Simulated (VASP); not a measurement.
Here is the system:

```yaml
crystal:
  lattice:
    - [4.38646, 0.00000, 0.00000]
    - [0.00000, 4.38646, 0.00000]
    - [0.00000, 0.00000, 4.38646]
  atoms:
    - { symbol: Cs, position: [0.00000, 0.01710, 0.00000] }
    - { symbol: Br, position: [0.50000, 0.50000, 0.50000] }
```

All values below come from PBE GGA, VASP's PBE PAW potentials (set 64) (plane waves; VASP 6.6.1). Settings: 480 eV cut-off, 6×6×6 Γ-centred mesh, Gaussian smearing of 0.050 eV, potentials Cs_sv Br.

Problem. What does the run give for the energy per atom (σ→0)?

Solution. 
```json
{
 "energy per atom (σ→0)": "-3.011 eV/atom"
}
```

The absolute energy has meaning only against runs of the same code, potentials and settings.

The compound is CsBr in the CsCl type structure. This cell was strained or had an atom moved on purpose.
